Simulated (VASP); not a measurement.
# Ti2Ga3 (Pmmm) in VASP: a series of runs

The runs below take Ti2Ga3 through single point, relaxation of cell and atoms, with PBE.

Everything below comes from runs of VASP 6.6.1. Logs are shortened: lines on timing, memory, paths and dates and some standing lists are left out, and cuts for length are marked.

**1. The cell of the first run**

It takes space group Pmmm (No. 47, orthorhombic). Conventional cell: a = 4.390 Å, b = 4.955 Å, c = 7.413 Å, α = 90.00°, β = 90.00°, γ = 90.00°. Within 2.9 Å of Ti (site symmetry mmm) lie 2 Ti at 2.20 Å. Within 2.9 Å of Ti (site symmetry mmm) lie 2 Ti at 2.20 Å and 2 Ga at 2.48 Å. Within 3.2 Å of Ga (site symmetry mm2) lie 2 Ga at 2.43 to 2.56 Å. Ga (site symmetry mmm) has 2 Ga at 2.43 Å and 6 Ti at 2.48 to 3.31 Å within 3.4 Å.

The cell was generated, and may not be a known phase.

**2. Single point, PBE**

INCAR reads:

```
PREC = Accurate ; ENCUT = 520
EDIFF = 1E-6 ; ISMEAR = 0
SIGMA = 0.1 ; LREAL = False
LASPH = True ; NELM = 100
ALGO = Normal ; ISIF = 2
LWAVE = False ; LCHARG = True
GGA = PE ; LELF = True
LVHAR = True ; NBANDS = 40
```

KPOINTS reads:

```
Automatic mesh
0
Gamma
  8 8 6
```

POSCAR reads:

```
Ti2Ga3
1.0
    4.3900602992      0.0000000000      0.0000000000
    0.0000000000      4.9551810853      0.0000000000
    0.0000000000      0.0000000000      7.4130029789
Ti Ga
2 3
Direct
    0.5000000000      0.5000000000      0.0000000000
    0.0000000000      0.5000000000      0.0000000000
    0.0000000000      0.0000000000      0.3275444813
    0.0000000000      0.0000000000      0.6724555187
    0.0000000000      0.0000000000      0.0000000000
```

Potentials or basis: VASP PAW PBE potentials, release 64 (Ti_sv, Ga_d).

On the command line:

```console
$ cat potpaw_PBE.64/Ti_sv/POTCAR potpaw_PBE.64/Ga_d/POTCAR > POTCAR
$ mpirun -np 1 vasp_std > vasp.out
```

OUTCAR:

```text
PREC = Accurate
   ENCUT = 520
   EDIFF = 1E-6
   ISMEAR = 0
   LREAL = False
   LASPH = True
   NELM = 100
   ISIF = 2
   GGA = PE

 ion  position               nearest neighbor table
   1  0.500  0.500  0.000-   2 2.20   2 2.20
   2  0.000  0.500  0.000-   1 2.20   1 2.20   5 2.48   5 2.48
   3  0.000  0.000  0.328-   5 2.43   4 2.56
   4  0.000  0.000  0.672-   5 2.43   3 2.56
   5  0.000  0.000  0.000-   3 2.43   4 2.43   2 2.48   2 2.48

  LATTYP: Found a simple orthorhombic cell.
 ALAT       =     4.3900602992
 B/A-ratio  =     1.1287273403
 C/A-ratio  =     1.6885879632

  Lattice vectors:

 A1 = (   4.3900602992,   0.0000000000,   0.0000000000)
 A2 = (   0.0000000000,   4.9551810853,   0.0000000000)
 A3 = (   0.0000000000,   0.0000000000,   7.4130029789)

Analysis of symmetry for initial positions (statically):
=====================================================================
 Subroutine PRICEL returns:
 Original cell was already a primitive cell.

 Routine SETGRP: Setting up the symmetry group for a
 simple orthorhombic supercell.

 Subroutine GETGRP returns: Found  8 space group operations
 (whereof  8 operations were pure point group operations)
 out of a pool of  8 trial point group operations.

The static configuration has the point symmetry D_2h.

Analysis of symmetry for dynamics (positions and initial velocities):
=====================================================================
 Subroutine PRICEL returns:
 Original cell was already a primitive cell.

 Routine SETGRP: Setting up the symmetry group for a
 simple orthorhombic supercell.

 Subroutine GETGRP returns: Found  8 space group operations
 (whereof  8 operations were pure point group operations)
 out of a pool of  8 trial point group operations.

The dynamic configuration has the point symmetry D_2h.

 Subroutine INISYM returns: Found  8 space group operations
 (whereof  8 operations are pure point group operations),
 and found     1 'primitive' translations

----------------------------------------------------------------------------------------

                                     Primitive cell

  volume of cell :     161.2591

  direct lattice vectors                    reciprocal lattice vectors
     4.390060299  0.000000000  0.000000000     0.227787304  0.000000000  0.000000000
     0.000000000  4.955181085  0.000000000     0.000000000  0.201808972  0.000000000
     0.000000000  0.000000000  7.413002979     0.000000000  0.000000000  0.134898098

  length of vectors
     4.390060299  4.955181085  7.413002979     0.227787304  0.201808972  0.134898098

  position of ions in fractional coordinates (direct lattice)
     0.500000000  0.500000000  0.000000000
     0.000000000  0.500000000  0.000000000
     0.000000000  0.000000000  0.327544481
     0.000000000  0.000000000  0.672455519
     0.000000000  0.000000000  0.000000000

  ion indices of the primitive-cell ions
   primitive index   ion index
                 1           1
                 2           2
                 3           3
                 4           4
                 5           5

----------------------------------------------------------------------------------------

 KPOINTS: Automatic mesh

Automatic generation of k-mesh.
 Grid dimensions read from file:
 generate k-points for:    8    8    6

 Generating k-lattice:

  Cartesian coordinates                     Fractional coordinates (reciprocal lattice)
     0.028473413  0.000000000  0.000000000     0.125000000  0.000000000  0.000000000
     0.000000000  0.025226121  0.000000000     0.000000000  0.125000000  0.000000000
     0.000000000  0.000000000  0.022483016     0.000000000  0.000000000  0.166666667

  Length of vectors
     0.028473413  0.025226121  0.022483016

  Shift w.r.t. Gamma in fractional coordinates (k-lattice)
     0.000000000  0.000000000  0.000000000

 Subroutine IBZKPT returns following result:
 ===========================================

 Found    100 irreducible k-points:

 Following reciprocal coordinates:
            Coordinates               Weight
  0.000000  0.000000  0.000000      1.000000
  0.125000  0.000000  0.000000      2.000000
  0.250000  0.000000  0.000000      2.000000
  0.375000  0.000000  0.000000      2.000000
  0.500000  0.000000  0.000000      1.000000
  0.000000  0.125000  0.000000      2.000000
[... 16 lines left out ...]
  0.250000  0.500000  0.000000      2.000000
  0.375000  0.500000  0.000000      2.000000
 [... further k-points ...]
   k-points           NKPTS =    100   k-points in BZ     NKDIM =    100   number of bands    NBANDS=     40
   number of dos      NEDOS =    301   number of ions     NIONS =      5
   total plane-waves  NPLWV =  80640
   dimension x,y,z NGX =    36 NGY =   40 NGZ =   56
   dimension x,y,z NGXF=    72 NGYF=   80 NGZF=  112
   ions per type =               2   3
   NGX,Y,Z   is equivalent  to a cutoff of  13.63, 13.42, 12.56 a.u.
   NGXF,Y,Z  is equivalent  to a cutoff of  27.27, 26.84, 25.12 a.u.
 SYSTEM =  unknown system
   PREC   = accura    normal or accurate (medium, high low for compatibility)
   ISTART =      0    job   : 0-new  1-cont  2-samecut
   ICHARG =      2    charge: 1-file 2-atom 10-const
   ISPIN  =      1    spin polarized calculation?
   LNONCOLLINEAR =      F non collinear calculations
   LSORBIT =      F    spin-orbit coupling
   LASPH  =      T    aspherical Exc in radial PAW
   ENCUT  =  520.0 eV  38.22 Ry    6.18 a.u.   8.16  9.21 13.78*2*pi/ulx,y,z
   NELM   =    100;   NELMIN=  2; NELMDL= -5     # of ELM steps
   EDIFF  = 0.1E-05   stopping-criterion for ELM
   LREAL  =      F    real-space projection
   EDIFFG = 0.1E-04   stopping-criterion for IOM
   NSW    =      0    number of steps for IOM
   IBRION =     -1    ionic relax: 0-MD 1-quasi-New 2-CG
   NFREE  =      0    steps in history (QN), initial steepest desc. (CG)
   ISIF   =      2    stress and relaxation
   ISYM   =      2    0-nonsym 1-usesym 2-fastsym
   POTIM  = 0.5000    time-step for ionic-motion
   TEBEG  =    0.0;   TEEND  =   0.0 temperature during run
   PSTRESS=    0.0 pullay stress
   NELECT =      63.0000    total number of electrons
   NUPDOWN=      -1.0000    fix difference up-down
   EMIN   =  10.00;   EMAX   =-10.00  energy-range for DOS
   EFERMI =   0.00;   METHOD = LEGACY
   ISMEAR =     0;   SIGMA  =   0.10  broadening in eV -4-tet -1-fermi 0-gaus
   EFERMI_NEDOS =   21; number of points for ismear=-14 and -15
   IALGO  =     38    algorithm
   IMIX   =      4    mixing-type and parameters
     AMIX     =   0.40;   BMIX     =  1.00
     AMIX_MAG =   1.60;   BMIX_MAG =  1.00
  volume/ion in A,a.u.               =      32.25       217.65
  Fermi-wavevector in a.u.,A,eV,Ry     =   1.196778  2.261583 19.487321  1.432278
  Thomas-Fermi vector in A             =   2.332710
   LORBIT       =      0    0 simple, 1 ext, 2 COOP (PROOUT), +10 PAW based schemes
   GGA     = PE    functional components
   LHFCALC =     F    Hartree Fock is set to
   AEXX    =    0.0000 exact exchange contribution
   IVDW    =     0    specifies the selected vdW correction
   LEPSILON=     F    determine dielectric tensor
   LRPA    =     F    only Hartree local field effects (RPA)
 non-spin polarized calculation
 Gauss-broadening in eV      SIGMA  =   0.10
  energy-cutoff  :      520.00
  volume of cell :      161.26
 maximum number of plane-waves:      4370
 NGX is ok and might be reduce to    36
   NGX = 17   NGY = 19   NGZ = 27

 number of electron      62.9999968 magnetization

 Free energy of the ion-electron system (eV)
  ---------------------------------------------------
  ext. energy  EPLUGINS =         0.00000000
  ---------------------------------------------------
  free energy    TOTEN  =       -18.93845044 eV

  energy without entropy =      -18.91398723  energy(sigma->0) =      -18.92621884

 E-fermi :   2.0177     XC(G=0):  -8.0764

 val. band max:        2.0166461204   @ k =   0.3750   0.5000   0.1667
 cond. band min:       2.0206509800   @ k =   0.1250   0.1250   0.3333
 fundamental gap:      0.0040048596
 Fermi energy:         2.0177477907

 k-point     1 :       0.0000    0.0000    0.0000
  band No.  band energies     occupation
      1     -55.0043      2.00000
      2     -54.0544      2.00000
      3     -32.4282      2.00000
      4     -31.3630      2.00000
      5     -31.3023      2.00000
      6     -30.5052      2.00000
[... 32 lines left out ...]
     39       5.2796      0.00000
     40       5.2925      0.00000

 k-point     2 :       0.1250    0.0000    0.0000
  band No.  band energies     occupation
      1     -54.9864      2.00000
      2     -54.0762      2.00000
      3     -32.3157      2.00000
      4     -31.3542      2.00000
      5     -31.2926      2.00000
      6     -30.5162      2.00000
[... 32 lines left out ...]
     39       5.1581      0.00000
     40       5.2190      0.00000

 k-point     3 :       0.2500    0.0000    0.0000
  band No.  band energies     occupation
      1     -54.9395      2.00000
      2     -54.1326      2.00000
      3     -31.9931      2.00000
      4     -31.3323      2.00000
      5     -31.2679      2.00000
      6     -30.5442      2.00000
[... 32 lines left out ...]
     39       4.9172      0.00000
     40       5.0300      0.00000

 k-point     4 :       0.3750    0.0000    0.0000
  band No.  band energies     occupation
      1     -54.8851      2.00000
      2     -54.1964      2.00000
      3     -31.5079      2.00000
      4     -31.3089      2.00000
      5     -31.2412      2.00000
      6     -30.5742      2.00000
[... 32 lines left out ...]
     39       4.3058      0.00000
     40       4.9888      0.00000
[... 772 lines left out ...]
     39       5.2452      0.00000
     40       5.5836      0.00000

 k-point    23 :       0.2500    0.5000    0.0000
  band No.  band energies     occupation
      1     -54.9395      2.00000
      2     -54.1325      2.00000
      3     -31.9931      2.00000
      4     -31.3334      2.00000
      5     -31.2679      2.00000
      6     -30.5443      2.00000
[... 32 lines left out ...]
     39       4.5587      0.00000
     40       5.0091      0.00000

 k-point    24 :       0.3750    0.5000    0.0000
  band No.  band energies     occupation
      1     -54.8851      2.00000
      2     -54.1963      2.00000
      3     -31.5079      2.00000
      4     -31.3097      2.00000
      5     -31.2411      2.00000
      6     -30.5743      2.00000
[... 32 lines left out ...]
     39       4.5866      0.00000
     40       4.6834      0.00000

 [... further k-points ...]
[... 5 lines left out ...]
  --------------------------------------------------------------------------------------
  -------------------------------------------------------------------------------------
  Total        0.2901876      0.0265526      0.0756346     -0.0000000      0.0000000      0.0000000
  in kB        2.8831366      0.2638113      0.7514622     -0.0000000      0.0000000      0.0000000
  external PRESSURE =       1.2994700 kB  Pullay stress =       0.0000000 kB

 VOLUME and BASIS-vectors are now :
 -----------------------------------------------------------------------------
  energy-cutoff  :      520.00
  volume of cell :      161.26
      direct lattice vectors                 reciprocal lattice vectors
     4.390060299  0.000000000  0.000000000     0.227787304  0.000000000  0.000000000
     0.000000000  4.955181085  0.000000000     0.000000000  0.201808972  0.000000000
     0.000000000  0.000000000  7.413002979     0.000000000  0.000000000  0.134898098

 POSITION                                       TOTAL-FORCE (eV/Angst)
 -----------------------------------------------------------------------------------
      2.19503      2.47759      0.00000         0.000000      0.000000      0.000000
      0.00000      2.47759      0.00000         0.000000      0.000000      0.000000
      0.00000      0.00000      2.42809         0.000000      0.000000      0.007588
      0.00000      0.00000      4.98491        -0.000000      0.000000     -0.007588
      0.00000      0.00000      0.00000         0.000000      0.000000      0.000000
 -----------------------------------------------------------------------------------
    total drift:                                0.000000      0.000000      0.000000

  FREE ENERGIE OF THE ION-ELECTRON SYSTEM (eV)
  ---------------------------------------------------
  free  energy   TOTEN  =       -18.9384504434 eV

  energy  without entropy=      -18.9139872327  energy(sigma->0) =      -18.92621884
```

Run time: 5.8 min. Hardware: 1 thread of Intel Xeon 6975P-C (Granite Rapids), shared host; peak memory 0.63 GiB.

What came out:

```
Free energy            : -18.9385 eV
Pressure               : 0.1 GPa
Largest force          : 0.008 eV/Å
Band gap on the k mesh : zero (an odd number of electrons rules out a gap without spin polarisation)
```

Forces on the atoms (eV/Å):
```
Ti   0.000  0.000  0.000
Ti   0.000  0.000  0.000
Ga   0.000  0.000  0.008
Ga   0.000  0.000 -0.008
Ga   0.000  0.000  0.000
```

Stress tensor (GPa, compression positive):
```
0.29 0.00 0.00
0.00 0.03 0.00
0.00 0.00 0.08
```

**3. Single point, PBE**

This run uses another cell than the first one, of 31.91 Å³/atom.

INCAR reads:

```
PREC = Accurate
ENCUT = 520
EDIFF = 1E-7
ISMEAR = 0
SIGMA = 0.1
LREAL = F
LASPH = T
NELM = 100
ALGO = Normal
ISIF = 2
LWAVE = F
LCHARG = F
GGA = PE
NBANDS = 40
```

KPOINTS reads:

```
Automatic mesh
0
Gamma
  4 4 4
```

POSCAR reads:

```
Ti2Ga3
1.0
    4.9666009616      0.0000000000      0.0000000000
    0.0000000000      4.4322593913      0.0000000000
    0.0000000000      0.0000000000      7.2476052344
Ti Ga
2 3
Direct
    0.5000000000      0.5000000000      0.0000000000
    0.5000000000      0.0000000000      0.0000000000
    0.0000000000      0.0000000000      0.3278416717
    0.0000000000      0.0000000000      0.6721583283
    0.0000000000      0.0000000000      0.0000000000
```

Potentials or basis: VASP PAW PBE potentials, release 64 (Ti_sv, Ga_d).

On the command line:

```console
$ cat potpaw_PBE.64/Ti_sv/POTCAR potpaw_PBE.64/Ga_d/POTCAR > POTCAR
$ mpirun -np 1 vasp_std > vasp.out
```

Wall time 1.9 min (1 thread of Intel Xeon 6975P-C (Granite Rapids), shared host); peak memory 0.34 GiB.

The run converged. Its results:

```yaml
Free_energy: -19.0359 eV
Pressure: 0.3 GPa
Largest_force: 0.013 eV/Å
Band_gap_on_the_k_mesh: zero (an odd number of electrons rules out a gap without spin polarisation)
```

Forces on the atoms (eV/Å):
```
Ti   0.000  0.000  0.000
Ti   0.000  0.000  0.000
Ga   0.000  0.000  0.013
Ga   0.000  0.000 -0.013
Ga   0.000  0.000  0.000
```

Stress tensor (GPa, compression positive):
```
0.36 0.00 0.00
0.00 0.19 0.00
0.00 0.00 0.38
```

Levels at points of the mesh, in eV from the Fermi level:
| k point | band 27 | band 28 | band 29 | band 30 | band 31 | band 32 | band 33 | band 34 | band 35 | band 36 |
| --- | --- | --- | --- | --- | --- | --- | --- | --- | --- | --- |
| (0.00, 0.00, 0.00) | -1.78 | -1.43 | -1.35 | -0.76 | -0.23 | -0.17 | 0.43 | 1.11 | 1.94 | 2.19 |
| (0.50, 0.00, 0.00) | -3.38 | -2.11 | -1.57 | -1.30 | -0.62 | 0.08 | 0.69 | 1.59 | 1.75 | 1.95 |
| (0.00, 0.50, 0.00) | -2.72 | -1.10 | -0.21 | 0.16 | 0.43 | 0.60 | 0.64 | 0.94 | 0.96 | 1.49 |
| (0.50, 0.50, 0.00) | -2.44 | -2.34 | -0.24 | 0.13 | 0.18 | 0.26 | 0.48 | 0.57 | 1.01 | 1.11 |
| (0.00, 0.00, 0.50) | -1.83 | -1.76 | -1.43 | -1.37 | -0.50 | -0.45 | 0.42 | 0.86 | 1.24 | 1.68 |
| (0.50, 0.00, 0.50) | -2.12 | -2.09 | -1.54 | -1.30 | -1.17 | -0.99 | -0.22 | 1.14 | 1.83 | 1.96 |
| (0.00, 0.50, 0.50) | -1.65 | -1.32 | -1.20 | -0.98 | 0.23 | 0.44 | 0.72 | 0.79 | 0.93 | 1.09 |
| (0.50, 0.50, 0.50) | -2.12 | -1.77 | -0.83 | -0.76 | -0.75 | 0.39 | 0.41 | 0.67 | 1.02 | 1.29 |

[end of part 1 of 2]

The gap in the log of VASP goes by the Fermi energy; the results here count the filled bands.